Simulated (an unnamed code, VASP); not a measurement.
## Cross-check of InP between VASP and the unnamed code

One calculation is typed for both programs; each brings its own data sets. How far apart do they land? The cell is generated by rule, not measured, and may not be a known phase. Of the first pair: The structure shown is the start of the unnamed-code relaxation below; VASP solves that cell, so the two are compared at the walk's first step.

Calculated with the unnamed code; plane waves, with VASP 6.6.1 beside it; r2SCAN.

## (1) The structure

Symmetry: R3m, No. 160, trigonal system. Conventional cell: a = 4.052 Å, b = 4.052 Å, c = 10.601 Å, α = 90.00°, β = 90.00°, γ = 120.00°. Nearest to In lie 4 P at 2.50 to 2.65 Å. Nearest to P lie 4 In at 2.50 to 2.65 Å. Farther neighbours are not listed.

## (2) the unnamed code: relaxation, r2SCAN

The unnamed code runs on its default PAW (the set named soft_2) files.

The two programs are compared at the cell with which this relaxation starts, whose forces are those of its first step.

input.yaml reads:

```yaml
crystal:
  lattice:
    - [4.052, 0.0, 0.0]
    - [-2.026, 3.5091349361, 0.0]
    - [0.0, 0.0, 10.6014060759]
  atoms:
    - { symbol: In, position: [0.0, 0.0, 0.0] }
    - { symbol: P, position: [0.0, 0.0, 0.25] }
    - { symbol: In, position: [0.3333333333, 0.6666666667, 0.3333333333] }
    - { symbol: P, position: [0.3333333333, 0.6666666667, 0.5833333333] }
    - { symbol: In, position: [0.6666666667, 0.3333333333, 0.6666666667] }
    - { symbol: P, position: [0.6666666667, 0.3333333333, 0.9166666667] }
kpoints:
  mp_grid: { grid: [6, 6, 2] }
scf:
  occupations: { method: fixed }
  max_iter: 120
hamiltonian:
  xc: r2scan
output: {}
relax:
  f_tol: 0.01
  max_steps: 40
  cell: { fix: [a, b, angles] }
```

Launch:

```console
> dft run input.yaml --threads 4 --pin off --max-ram 10240MiB --backend cpu --events-out ev --progress --plain --runs-dir out
```

Numbers of over 12 decimals in the logs are rounded to 6 here.

The program printed:

```text
Engine: dft, x86_64-unknown-linux-gnu
Pseudopotentials: kind: paw
Pseudopotential: In, paw, valence charge 13, recommended cutoff 500 eV (meta_gga), In.paw
Pseudopotential: P, paw, valence charge 5, recommended cutoff 500 eV (meta_gga), P.paw
Functional definition: r2SCAN
  parameter k0 = 0.174
  parameter k1 = 0.065
  parameter a1 = 4.9479
  exchange = r2scan_x(k0 = k0, k1 = k1, a1 = a1)
  correlation = r2scan_c
Crystal: 6 atoms, lattice volume = 150.742 Å³
Basis set: ecut = 500 eV, 3861 PW (Γ), exchange–correlation on 120×120×320 points (64 copies of the dense FFT grid, shifted against one another)
Bands: 33, of which v1, the nominal top of the filled ones, is band 27 counted from 1 (26 counted from 0)
Symmetry: 18 space group operations
Space group: R3m (ITA 160), of the structure as read, at distance tolerance 5.3e-5 Å
k-points: 14 of 72 (time reversal used)
Non-local potential: In, projectors of the file, l = 0: 2, l = 1: 2, l = 2: 2, l = 3: 2
Non-local potential: P, projectors of the file, l = 0: 2, l = 1: 2, l = 2: 2
PAW form: soft (Blöchl's): semilocal exchange-correlation on the pseudo side does not see the compensation charge
PAW frozen core: In, regenerated for the run's functional (the file was generated under x = pbe(κ = 0.804, μ = 0.219515), c = pbe(β = 0.066725))
PAW frozen core: P, regenerated for the run's functional (the file was generated under x = pbe(κ = 0.804, μ = 0.219515), c = pbe(β = 0.066725))
PAW one-centre angular grid: In, 590 points (default); XC on 289 of its mesh's 2783 points in the sphere
PAW one-centre angular grid: P, 302 points (default); XC on 160 Gauss nodes
Initial density: superposition of atomic densities (neutral atoms: chi_scale 0, normalization atom), corrected by the library's trained network
Initial wavefunctions: pseudopotential atomic-orbital guess
Functional: x = r2scan, c = r2scan; τ floored in thin density (d = 2e-4 eV/Å³)
SCF iter   1: F=—  HF=-19114.952688 eV  |F-HF|=—  |Δ(HF+E_count)|=         —  Δρ=6.60e-3  dr2=4.81e-2  dr2_τ=3.53e-2  ethr=1.77e-3  ⟨swp⟩=5.4  Hψ=1863  notcnv=0  defer=43
preconditioner: auto → Resta (q_TF=auto, 2.299 Å⁻¹)  ε∞=3.5  [insulator: Δε(μ)=0.934 eV  Ē_g=14.062 eV  n_scr=36 (ndim 8)  ℏωp=22.2 eV  f_vac=0.020  ε∞_Penn≈3.5]
SCF iter   2: F=—  HF=-19114.980234 eV  |F-HF|=—  |Δ(HF+E_count)|=   2.75e-2  Δρ=2.61e-3  dr2=6.26e-3  dr2_τ=2.61e-4  ethr=8.91e-5  ⟨swp⟩=3.1  Hψ=1038  notcnv=0  defer=51
SCF iter   3: F=—  HF=-19114.980766 eV  |F-HF|=—  |Δ(HF+E_count)|=   5.32e-4  Δρ=8.51e-4  dr2=8.85e-4  dr2_τ=2.40e-5  ethr=1.16e-5  ⟨swp⟩=3.1  Hψ=861  notcnv=0  defer=37
automatic band count: iteration 3 solves 32 bands in place of 33: the levels show a gap, and the empty bands left out lie too high to hold charge; the band table lists the bands solved (type scf.n_extra_bands for more)
SCF iter   4: F=—  HF=-19114.980985 eV  |F-HF|=—  |Δ(HF+E_count)|=   2.20e-4  Δρ=8.62e-5  dr2=1.82e-5  dr2_τ=3.87e-7  ethr=1.64e-6  ⟨swp⟩=3.0  Hψ=723  notcnv=0  defer=36
SCF iter   5: F=—  HF=-19114.981053 eV  |F-HF|=—  |Δ(HF+E_count)|=   6.78e-5  Δρ=1.98e-5  dr2=5.71e-7  dr2_τ=4.04e-8  ethr=3.37e-8  ⟨swp⟩=2.1  Hψ=794  notcnv=0  defer=33
SCF iter   6: F=-19114.981053 eV  HF=-19114.981053 eV  |F-HF|=2.12e-8  |Δ(HF+E_count)|=   1.25e-7  Δρ=5.71e-6  dr2=5.47e-8  dr2_τ=4.58e-9  ethr=1.85e-10  ⟨swp⟩=5.3  Hψ=1777  notcnv=0
SCF 1 converged in 6 iterations: F = -19114.981053 eV  dr2 = 5.47e-8
  greatest PAW one-centre occupation: 0.981 electrons in one spin orbital (limit 2), on the In atom at site 4 (counted from 0), in its partial waves of l = 2
relax step   1: F+E_penalty+E_count = -19114.98105326 eV  Δ(F+E_penalty+E_count) = +0.000e0 eV  max|allowed force component| = 5.298e-1 eV/Å  Δτ_max = 0.0000 Å  P = +2.314 GPa  Ω = 150.742 Å³  fix = [a, b, alpha, beta, gamma]  reactions: a +5.387, b +5.387 GPa  (6 SCF iters, dr2 threshold 1.00e-7 eV, accepted)
[...]
relax step   2: F+E_penalty+E_count = -19115.05468677 eV  Δ(F+E_penalty+E_count) = -7.363e-2 eV  max|allowed force component| = 1.303e-1 eV/Å  Δτ_max = 0.0309 Å  P = +4.147 GPa  Ω = 146.356 Å³  energy of the carried Pulay correction = +4.287e-4 eV  fix = [a, b, alpha, beta, gamma]  reactions: a +5.109, b +5.109 GPa  (6 SCF iters, dr2 threshold 6.00e-7 eV, accepted)
[...]
relax step   3: F+E_penalty+E_count = -19115.06547958 eV  Δ(F+E_penalty+E_count) = -1.079e-2 eV  max|allowed force component| = 9.110e-3 eV/Å  Δτ_max = 0.0001 Å  P = +2.903 GPa  Ω = 148.579 Å³  energy of the carried Pulay correction = +2.098e-4 eV  fix = [a, b, alpha, beta, gamma]  reactions: a +4.639, b +4.639 GPa  (6 SCF iters, dr2 threshold 6.00e-7 eV, accepted)
[...]
relax step   4: F+E_penalty+E_count = -19115.06645814 eV  Δ(F+E_penalty+E_count) = -9.786e-4 eV  max|allowed force component| = 1.285e-3 eV/Å  Δτ_max = 0.0013 Å  P = +3.201 GPa  Ω = 148.039 Å³  energy of the carried Pulay correction = +2.627e-4 eV  fix = [a, b, alpha, beta, gamma]  reactions: a +4.802, b +4.802 GPa  (4 SCF iters, dr2 threshold 6.00e-7 eV, accepted)
[...]
relax step   5: F+E_penalty+E_count = -19115.06622701 eV  Δ(F+E_penalty+E_count) = +2.311e-4 eV  max|allowed force component| = 1.321e-3 eV/Å  Δτ_max = 0.0000 Å  P = +3.200 GPa  Ω = 148.039 Å³  fix = [a, b, alpha, beta, gamma]  reactions: a +4.802, b +4.802 GPa  stress off target by 2.70e-3 GPa on what of the cell is left free  SCF on the basis re-selected at this cell (its energy is not comparable with the rows above)  (5 SCF iters)
basis re-selected at this cell: Δ(F+E_penalty+E_count) = +2.311e-4 eV, ΔP = -0.001 GPa vs the last step (what re-selecting the basis moved, of the pressure what is left beyond the Pulay correction that the steps carried, after the strain that the cell walked since its last selection, with what the two solves' SCF thresholds leave and, on support functions, any second-order correction that the steps lacked; it is no m [...]
SCF converged after 5 iterations
Free energy (F): -19115.066227 eV
Harris-Foulkes:  -19115.066227 eV  (|F-HF|=7.28e-12)
Internal energy: -19115.066227 eV  (E = F + TS)
E sigma→0 (E₀):  -19115.066227 eV
Fermi energy:    7.202966 eV
--- Per-component energies (eV) ---
  E_band       = -173.653314
  E_kinetic    = 942.338619
  E_local      = -4162.567221  (includes V_loc(G=0)·N_el)
  E_nonlocal   = 1205.068490
  E_hartree    = 1646.782020
  E_xc         = -778.240113
  E_vxc        = -515.412219  (∫ρ·V_xc dr)
  E_paw        = -14284.268387  (= ΣΔE_a)
  E_vpaw       = -967.346385  (= ΣTr[D̂ρ^β])
  E_aug_tail   = 0.000025  (compensation charges beyond the density's cutoff)
  E_vtau       = 30.701269  (kinetic-family band-sum trace: ∫τ·v_τ [+ j·A + Jᵃ·Aᵃ] dr)
  E_ewald      = -3686.803770
  E_core_change = 2.624111  (= ΣΔE_core)
  E_smearing   = -0.000000  (= −TS)
  E_closure    = 0.000000  (closes the sum)
  Σ components = -19115.066227   (vs F -19115.066227, Δ=0.00e0)
--- Forces (eV/Å), atoms counted from 1 ---
  atom   1  In    -0.00000000     0.00000000     0.00132167
  atom   2  P      0.00000000    -0.00000000    -0.00132126
  atom   3  In    -0.00000000     0.00000000     0.00132167
  atom   4  P      0.00000000    -0.00000000    -0.00132126
  atom   5  In    -0.00000000     0.00000000     0.00132167
  atom   6  P      0.00000000    -0.00000000    -0.00132126
  max |Σ_I F_I| component: 1.23e-6 eV/Å
--- Stress (GPa, compression-positive) ---
        4.801598       0.000000      -0.000000
        0.000000       4.801598      -0.000000
       -0.000000      -0.000000      -0.002702
  P = ⅓ Tr σ = 3.2002 GPa (32.002 kbar)
--- Relaxed structure (4 steps of the walk, 4 accepted, 1 SCFs on fresh bases) ---
  F+E_penalty+E_count = -19115.06622701 eV   max|allowed force component| = 1.321e-3 eV/Å   (the final SCF, on the basis selected at the relaxed cell)
  cell:  # Å, volume = 148.0388 Å³
    - [4.052000, 0, 0]
    - [-2.026000, 3.509135, 0]
    - [0, 0, 10.411324]
  atoms:
    - { symbol: In, position: [5.391113659355269e-19, 0, 0.00278398] }
    - { symbol: P, position: [-5.391113659355267e-19, 0, 0.247216] }
    - { symbol: In, position: [0.333333, 0.666667, 0.336117] }
    - { symbol: P, position: [0.333333, 0.666667, 0.580549] }
    - { symbol: In, position: [0.666667, 0.333333, 0.669451] }
    - { symbol: P, position: [0.666667, 0.333333, 0.913883] }
```

Run time: 8 s. Hardware: 4 threads of AMD EPYC 9R14 (Zen 4), shared host; peak memory 0.79 GiB.

In the SCF lines HF is the Harris–Foulkes energy and dr2 the Hartree energy of the density residual, in eV; the loop may stop once dr2 is under the threshold and the program's other checks hold. Hψ counts applications of the Hamiltonian.

## (3) VASP: single point, r2SCAN, start cell, pair 1

The same cell, functional and mesh now go to VASP, with its own data sets.

Lines of VASP's logs that name or quote its potential files are left out.

INCAR reads:

```
SYSTEM = InP
PREC = Accurate
ENCUT = 440
EDIFF = 1E-06
NELM = 120
ISMEAR = 0
SIGMA = 0.01
LREAL = .FALSE.
ALGO = Normal
METAGGA = R2SCAN
LASPH = .TRUE.
NBANDS = 33
LORBIT = 11
LWAVE = .FALSE.
LCHARG = .FALSE.
ISIF = 2
GGA_COMPAT = .FALSE.
EFERMI = MIDGAP
LMIXTAU = .TRUE.
KPAR = 2
```

POSCAR reads:

```
InP
1.0
    4.0520000000      0.0000000000      0.0000000000
   -2.0260000000      3.5091350000      0.0000000000
    0.0000000000      0.0000000000     10.6014060000
In P
3 3
Direct
    0.0000000000      0.0000000000      0.0000000000
    0.3333332858      0.6666665717      0.3333333333
    0.6666667142      0.3333334283      0.6666666667
    0.0000000000      0.0000000000      0.2500000472
    0.3333332858      0.6666665717      0.5833333805
    0.6666667142      0.3333334283      0.9166667138
```

KPOINTS reads:

```
Automatic mesh
0
Gamma
6 6 2
0 0 0
```

The projector-augmented-wave data sets are In_d and P (PBE family, release 64).

Launch:

```console
> mpirun -np 2 vasp_std
```

The program printed:

```text
[banner, memory and clock lines left out]
running    2 mpi-ranks, on    1 nodes
 distrk:  each k-point on    1 cores,    2 groups
 distr:  one band on    1 cores,    1 groups

 POSCAR found type information on POSCAR InP
 POSCAR found :  2 types and       6 ions
|                                                                             |
|               ----> ADVICE to this user running VASP <----                  |
|                                                                             |
|     You enforced a specific xc type in the INCAR file but a different       |
|     [... a line on the potential file left out ...]
|     I HOPE YOU KNOW WHAT YOU ARE DOING!                                     |
|                                                                             |

 LDA part: xc-table for (None), standard interpolation
 POSCAR, INCAR and KPOINTS ok, starting setup
 FFT: planning ... GRIDC
 FFT: planning ... GRID_SOFT
 FFT: planning ... GRID
 WAVECAR not read
 entering main loop
       N       E                     dE             d eps       ncg     rms          rms(c)
DAV:   1     0.402114063600E+03    0.40211E+03   -0.22946E+04   924   0.172E+03
DAV:   2    -0.531843262796E+02   -0.45530E+03   -0.44723E+03   948   0.433E+02
DAV:   3    -0.104980441946E+03   -0.51796E+02   -0.50803E+02  1148   0.172E+02
DAV:   4    -0.107369152529E+03   -0.23887E+01   -0.23825E+01  1167   0.382E+01
DAV:   5    -0.107502905792E+03   -0.13375E+00   -0.13374E+00  1656   0.744E+00    0.134E+01
DAV:   6    -0.101487007856E+03    0.60159E+01   -0.58449E+00  1228   0.417E+01    0.712E+00
DAV:   7    -0.958735483491E+02    0.56135E+01   -0.15535E+00   938   0.100E+01    0.308E+00
DAV:   8    -0.976184933778E+02   -0.17449E+01   -0.14601E+00   949   0.100E+01    0.185E+00
DAV:   9    -0.966141692916E+02    0.10043E+01   -0.38424E-01   953   0.547E+00    0.736E-01
DAV:  10    -0.964173954198E+02    0.19677E+00   -0.16881E-01  1093   0.315E+00    0.503E-01
DAV:  11    -0.966160071564E+02   -0.19861E+00   -0.79236E-02   974   0.228E+00    0.283E-01
DAV:  12    -0.966422447068E+02   -0.26238E-01   -0.57281E-02  1018   0.169E+00    0.467E-01
DAV:  13    -0.966384259156E+02    0.38188E-02   -0.46794E-03  1300   0.613E-01    0.292E-01
DAV:  14    -0.966561183952E+02   -0.17692E-01   -0.14327E-02   963   0.794E-01    0.500E-02
DAV:  15    -0.966564863401E+02   -0.36794E-03   -0.18261E-03  1064   0.403E-01    0.102E-01
DAV:  16    -0.966583678342E+02   -0.18815E-02   -0.10295E-03   966   0.220E-01    0.359E-02
DAV:  17    -0.966582641783E+02    0.10366E-03   -0.30911E-04  1132   0.134E-01    0.595E-02
DAV:  18    -0.966583728837E+02   -0.10871E-03   -0.86357E-05  1230   0.675E-02    0.302E-02
DAV:  19    -0.966583752786E+02   -0.23949E-05   -0.86568E-06  1294   0.340E-02    0.263E-02
DAV:  20    -0.966583930913E+02   -0.17813E-04   -0.12485E-04  1246   0.107E-01    0.170E-02
DAV:  21    -0.966583897158E+02    0.33755E-05   -0.12732E-05   999   0.185E-02    0.232E-02
DAV:  22    -0.966584087890E+02   -0.19073E-04   -0.55610E-06   772   0.239E-02    0.185E-02
DAV:  23    -0.966584158637E+02   -0.70746E-05   -0.39166E-06   708   0.156E-02    0.148E-02
DAV:  24    -0.966584152312E+02    0.63247E-06   -0.98400E-07   584   0.129E-02
   1 F= -.96658415E+02 E0= -.96658415E+02  d E =0.000000E+00
```

(Part 1 of 2 ends here.)

[Lines on the potential files, build, host, timing and source positions are cut from VASP's logs without a mark.]

[Logs are printed without paths, hosts, clocks, repeated set-up lines and the standing remarks that a program may print on its own settings, such as how far it seeks lower states.]

[Hosts, paths, dates, database ids (printed as entryN), source tags and the programs' standing remarks are cut or masked in the printed files.]

[VASP runs that did not converge can be left out without a line of their own.]
